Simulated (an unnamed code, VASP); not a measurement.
## Cross-check of Te2Mo (2H-MoTe2 bilayer, 2H (AA')) between VASP and the unnamed code

One calculation is typed for both programs; each brings its own data sets. How far apart do they land? Of the first pair: The structure shown is the start of the unnamed-code relaxation below; VASP solves that cell, so the two are compared at the walk's first step.

Program: the unnamed code. Level of theory: plane waves, with VASP 6.6.1 beside it; PBE with D3(BJ). Results are calculated unless marked as measured.

### 1. The structure

The cell holds 6 atoms: 4 Te and 2 Mo. Cell: a = 3.550 Å, b = 3.550 Å, c = 52.648 Å, α = 90.0°, β = 90.0°, γ = 120.0°. Vacuum lies along c.

### 2. The unnamed code: relaxation, PBE with D3(BJ)

The unnamed code runs on its default PAW (the set named soft_2) files.

The two programs are compared at the cell with which this relaxation starts, whose forces are those of its first step.

The input, input.yaml:

```yaml
crystal:
  lattice:
    - [3.55, 0.0, 0.0]
    - [-1.775, 3.0743901834, 0.0]
    - [0.0, 0.0, 52.6482052597]
  atoms:
    - { symbol: Te, position: [0.3333333333, 0.6666666667, 0.3969745958] }
    - { symbol: Mo, position: [0.0, 0.0, 0.432817248] }
    - { symbol: Te, position: [0.3333333333, 0.6666666667, 0.4686599003] }
    - { symbol: Te, position: [0.0, 0.0, 0.5313400997] }
    - { symbol: Mo, position: [0.3333333333, 0.6666666667, 0.567182752] }
    - { symbol: Te, position: [0.0, 0.0, 0.6030254042] }
  periodic: [true, true, false]
kpoints:
  mp_grid: { grid: [12, 12, 1] }
hamiltonian:
  xc: pbe
  dispersion: d3bj
scf:
  occupations: { method: fermi_dirac, width: 0.05 }
  convergence: { dr2_threshold: 1.0e-09 }
relax:
  f_tol: 0.004
  max_steps: 90
  cell: {}
output:
  write_potential: true
  write_density: true
  volumetric_format: npy
```

Launch:

```console
> dft run input.yaml --threads 4 --pin off --max-ram 8192MiB --backend cpu --events-out ev --progress --plain --runs-dir out
```

Numbers of over 12 decimals in the logs are rounded to 6 here.

The log of the run:

```text
Warning: relax.cell: scf.convergence.dr2_threshold = 1e-9 eV is looser than the 1.38042845272e-10 eV advised for a relaxation that steers and ends on the stress (1e-10 eV for each atom of the cell: 6, times the square of relax.cell.stress_2d_tol = 0.05 N/m over 20.8 Å (the atoms' height at the walk's start and 5 Å past either face), 2.398e-2 GPa, over a crystal's default 0.05). What an SCF threshold leaves in a stress goes as its square root, and in the free energy as the threshold itself, and one threshold admits the most on a small cell: [figures from the program's tests cut] Set scf.convergence.dr2_threshold to 1.38042845272e-10 eV or tighter. [rest of the remark cut]
Engine: dft, x86_64-unknown-linux-gnu
Pseudopotentials: kind: paw
Pseudopotential: Te, paw, valence charge 16, recommended cutoff 420 eV (normal), Te.paw
Pseudopotential: Mo, paw, valence charge 14, recommended cutoff 420 eV (normal), Mo.paw
Functional definition: PBE
  parameter kappa = 0.804
  parameter beta = 0.066725
  exchange = pbe_x(kappa = kappa, mu = beta*pi^2/3)
  correlation = pbe_c(beta = beta)
Crystal: 6 atoms, lattice volume = 574.607 Å³
Basis set: ecut = 420 eV, 11101 PW (Γ), exchange–correlation on 48×48×720 points (8 copies of the dense FFT grid, shifted against one another)
Bands: 56, of which v1, the nominal top of the filled ones, is band 46 counted from 1 (45 counted from 0)
Symmetry: 12 space group operations
Space group: P-3m1 (ITA 164), of the structure as read, at distance tolerance 8.3e-5 Å
k-points: 19 of 144
Non-local potential: Te, projectors of the file, l = 0: 2, l = 1: 2, l = 2: 2, l = 3: 2
Non-local potential: Mo, projectors of the file, l = 0: 3, l = 1: 2, l = 2: 2, l = 3: 1
PAW form: soft (Blöchl's): semilocal exchange-correlation on the pseudo side does not see the compensation charge
PAW one-centre angular grid: Te, 590 points (default); XC on 64 Gauss nodes
PAW one-centre angular grid: Mo, 590 points (default); XC on 64 Gauss nodes
Initial density: superposition of atomic densities (neutral atoms: chi_scale 0, normalization atom), corrected by the library's trained network
Initial wavefunctions: pseudopotential atomic-orbital guess
Functional: x = pbe(κ = 0.804, μ = 0.219515), c = pbe(β = 0.066725)
SCF iter   1: F=—  HF=-37835.984230 eV  |F-HF|=—  |Δ(HF+E_count)|=         —  Δρ=2.50e-3  dr2=1.33e-1  ethr=1.77e-3  ⟨swp⟩=17.7  Hψ=6878  notcnv=0  defer=1
preconditioner: auto → Resta (q_TF=auto, 2.010 Å⁻¹)  ε∞=2.8  [insulator: Δε(μ)=0.865 eV  Ē_g=7.004 eV  σ=0.050 eV  W_gap=1.00  n_scr=32 (ndim 8)  ℏωp=9.3 eV  f_vac=0.718  D(μ)=0.00/eV (n_scr^D=0)  ε∞_Penn≈2.8  vacuum switching on, ρ_ref=3.6e-3 e/Å³]
SCF iter   2: F=—  HF=-37836.014911 eV  |F-HF|=—  |Δ(HF+E_count)|=   3.07e-2  Δρ=2.28e-3  dr2=3.74e-1  ethr=1.44e-4  ⟨swp⟩=4.2  Hψ=2363  notcnv=0  defer=35
SCF iter   3: F=—  HF=-37835.990060 eV  |F-HF|=—  |Δ(HF+E_count)|=   2.49e-2  Δρ=1.03e-3  dr2=4.62e-3  ethr=1.44e-4  ⟨swp⟩=3.8  Hψ=1665  notcnv=0  defer=35
SCF iter   4: F=—  HF=-37835.992834 eV  |F-HF|=—  |Δ(HF+E_count)|=   2.77e-3  Δρ=1.21e-4  dr2=1.26e-4  ethr=5.02e-6  ⟨swp⟩=3.3  Hψ=1679  notcnv=0  defer=35
SCF iter   5: F=—  HF=-37835.992833 eV  |F-HF|=—  |Δ(HF+E_count)|=   1.02e-6  Δρ=7.16e-5  dr2=6.26e-5  ethr=1.37e-7  ⟨swp⟩=4.4  Hψ=2571  notcnv=0  defer=35
SCF iter   6: F=—  HF=-37835.992843 eV  |F-HF|=—  |Δ(HF+E_count)|=   9.93e-6  Δρ=7.18e-5  dr2=1.06e-4  ethr=6.81e-8  ⟨swp⟩=2.9  Hψ=1535  notcnv=0  defer=35
SCF iter   7: F=—  HF=-37835.992845 eV  |F-HF|=—  |Δ(HF+E_count)|=   2.24e-6  Δρ=9.86e-6  dr2=1.15e-6  ethr=6.81e-8  ⟨swp⟩=2.8  Hψ=1499  notcnv=0  defer=35
SCF iter   8: F=—  HF=-37835.992906 eV  |F-HF|=—  |Δ(HF+E_count)|=   6.06e-5  Δρ=3.95e-6  dr2=1.33e-7  ethr=1.24e-9  ⟨swp⟩=3.8  Hψ=2203  notcnv=0  defer=35
SCF iter   9: F=—  HF=-37835.992906 eV  |F-HF|=—  |Δ(HF+E_count)|=   5.68e-8  Δρ=8.62e-7  dr2=7.62e-9  ethr=1.45e-10  ⟨swp⟩=2.9  Hψ=2036  notcnv=0  defer=35
SCF iter  10: F=-37835.992906 eV  HF=-37835.992906 eV  |F-HF|=2.10e-9  |Δ(HF+E_count)|=   3.46e-9  Δρ=2.92e-7  dr2=5.03e-10  ethr=1.09e-12  ⟨swp⟩=13.3  Hψ=8074  notcnv=0
SCF 1 converged in 10 iterations: F = -37835.992906 eV  dr2 = 5.03e-10
  greatest PAW one-centre occupation: 0.998 electrons in one spin orbital (limit 2), on the Mo atom at site 4 (counted from 0), in its partial waves of l = 0
[...]
SCF iter   1: F=—  HF=-37836.220858 eV  |F-HF|=—  |Δ(HF+E_count)|=         —  Δρ=1.96e-5  dr2=2.99e-7  ethr=4.16e-8  ⟨swp⟩=7.7  Hψ=12215  notcnv=0
SCF iter   2: F=—  HF=-37836.220865 eV  |F-HF|=—  |Δ(HF+E_count)|=   6.60e-6  Δρ=9.70e-6  dr2=7.37e-8  ethr=3.25e-10  ⟨swp⟩=4.3  Hψ=2917  notcnv=0
SCF iter   3: F=—  HF=-37836.220865 eV  |F-HF|=—  |Δ(HF+E_count)|=   1.23e-7  Δρ=2.17e-6  dr2=5.51e-8  ethr=8.01e-11  ⟨swp⟩=2.6  Hψ=2099  notcnv=0
SCF iter   4: F=—  HF=-37836.220865 eV  |F-HF|=—  |Δ(HF+E_count)|=  1.89e-10  Δρ=1.34e-6  dr2=3.93e-8  ethr=5.99e-11  ⟨swp⟩=3.0  Hψ=1668  notcnv=0
SCF iter   5: F=—  HF=-37836.220865 eV  |F-HF|=—  |Δ(HF+E_count)|=  6.04e-10  Δρ=6.30e-7  dr2=6.65e-9  ethr=4.27e-11  ⟨swp⟩=1.8  Hψ=1262  notcnv=0
SCF iter   6: F=-37836.220865 eV  HF=-37836.220865 eV  |F-HF|=4.66e-10  |Δ(HF+E_count)|=   1.08e-9  Δρ=1.55e-7  dr2=6.53e-10  ethr=1.09e-12  ⟨swp⟩=16.4  Hψ=8944  notcnv=0
SCF 8 converged in 6 iterations: F = -37836.220865 eV  dr2 = 6.53e-10
relax step   8: F+E_penalty+E_count = -37836.22086497 eV  Δ(F+E_penalty+E_count) = +8.272e-4 eV  max|allowed force component| = 1.211e-3 eV/Å  Δτ_max = 0.0000 Å  P = +0.008 N/m  Ω = 558.633 Å³  fix = [c, alpha, beta]  reactions: c +0.000 N/m  stress off target by 7.62e-3 N/m on what of the cell is left free  SCF on the basis re-selected at this cell (its energy is not comparable with the rows above)  (6 SCF iters)
basis re-selected at this cell: Δ(F+E_penalty+E_count) = +8.272e-4 eV, ΔP = +0.003 N/m vs the last step (what re-selecting the basis moved, of the pressure what is left beyond the Pulay correction that the steps carried, after the strain that the cell walked since its last selection, with what the two solves' SCF thresholds leave and, on support functions, any second-order correction that the steps lacked; it is no m [...]
WARN: The output density's exchange-correlation potential varies sharply where the density is thin. Do not read a vacuum level from v_tot or v_xc, or from such a field of the output density. On a cell that repeats whose density bears no net charge and no dipole along the vacuum's axis use v_es (v_loc + v_h of the components); under efield.dipole_correction with no amplitude use v_es + v_field, which holds any externa [...]
SCF converged after 6 iterations
Free energy (F): -37836.220865 eV
Harris-Foulkes:  -37836.220865 eV  (|F-HF|=4.66e-10)
Internal energy: -37836.220847 eV  (E = F + TS)
E sigma→0 (E₀):  -37836.220856 eV
Entropy (-TS):   -0.000018 eV (-0.003 meV/atom)
Fermi energy:    -4.260996 eV
--- Per-component energies (eV) ---
  E_band       = -2721.611988
  E_kinetic    = 1609.654476
  E_local      = -642629.727453  (includes V_loc(G=0)·N_el)
  E_nonlocal   = -952.650054
  E_hartree    = 320969.373658
  E_xc         = -865.985269
  E_vxc        = -877.196821  (∫ρ·V_xc dr)
  E_paw        = -25053.964067  (= ΣΔE_a)
  E_vpaw       = -1810.427849  (= ΣTr[D̂ρ^β])
  E_aug_tail   = -0.000605  (compensation charges beyond the density's cutoff)
  E_ewald      = 309089.925286
  E_disp       = -2.846820  (pairwise vdW)
  E_smearing   = -0.000018  (= −TS)
  E_closure    = 0.000000  (closes the sum)
  Σ components = -37836.220865   (vs F -37836.220865, Δ=0.00e0)
--- Forces (eV/Å), atoms counted from 1 ---
  atom   1  Te    -0.00000000    -0.00000000     0.00084829
  atom   2  Mo     0.00000000     0.00000000    -0.00121057
  atom   3  Te     0.00000000    -0.00000000     0.00052061
  atom   4  Te     0.00000000     0.00000000    -0.00052061
  atom   5  Mo     0.00000000    -0.00000000     0.00121057
  atom   6  Te     0.00000000     0.00000000    -0.00084829
  max |Σ_I F_I| component: 4.63e-18 eV/Å
--- 2D stress c σ (N/m, compression-positive) ---
        0.007619      -0.000000       0.000000
        0.000000       0.007619       0.000000
        0.000000       0.000000       0.000000
  P = ½ c Tr σ = 0.0076 N/m
--- Band table (eV; the first three rows and the last of 19) ---
  k-point 0: bands = [... 42 lower, -5.6367, -5.6367, -5.5491, -4.6681, -1.7236, -1.7236, -1.6043, -1.6043, ... 6 higher]
  k-point 1: bands = [... 42 lower, -5.6892, -5.5509, -5.4942, -4.7099, -2.1053, -2.0184, -1.9356, -1.8535, ... 6 higher]
  k-point 2: bands = [... 42 lower, -5.8536, -5.5823, -5.5242, -5.0484, -2.8374, -2.7198, -2.5726, -2.4092, ... 6 higher]
  k-point 18: bands = [... 42 lower, -6.6143, -6.6143, -4.9315, -4.7714, -3.6301, -3.6301, -3.3494, -2.7578, ... 6 higher]
  the weakly bound empty levels are not read free of the cell's end (no_gap_told)
--- Relaxed structure (7 steps of the walk, 6 accepted, 1 SCFs on fresh bases) ---
  F+E_penalty+E_count = -37836.22086497 eV   max|allowed force component| = 1.211e-3 eV/Å   (the final SCF, on the basis selected at the relaxed cell)
  cell:  # Å, volume = 558.6330 Å³
    - [3.500307, 0, 0]
    - [-1.750154, 3.031355, 0]
    - [0, 0, 52.6482052597]
  atoms:
    - { symbol: Te, position: [0.333333, 0.666667, 0.400425] }
    - { symbol: Mo, position: [1.2721611922308102e-17, -5.0885221963063406e-17, 0.434925] }
    - { symbol: Te, position: [0.333333, 0.666667, 0.469459] }
    - { symbol: Te, position: [7.93570157581612e-18, -5.0885221963063406e-17, 0.530541] }
    - { symbol: Mo, position: [0.333333, 0.666667, 0.565075] }
    - { symbol: Te, position: [3.5715244044758325e-18, -5.0885221963063406e-17, 0.599575] }
```

Elapsed: 3.5 min, on 4 threads of Intel Xeon at 2.50GHz (Skylake/Cascade Lake), shared host; peak memory 1.4 GiB.

The column dr2 measures how far the density is from self-consistency, as an energy; F and HF (Harris–Foulkes) agree once it is small.

(Continued in part 2 of 2.)

[Lines on the potential files, build, host, timing and source positions are cut from VASP's logs without a mark.]

[Logs are printed without paths, hosts, clocks, repeated set-up lines and the standing remarks that a program may print on its own settings, such as how far it seeks lower states.]

[Hosts, paths, dates, database ids (printed as entryN), source tags and the programs' standing remarks are cut or masked in the printed files.]

[VASP runs that did not converge can be left out without a line of their own.]
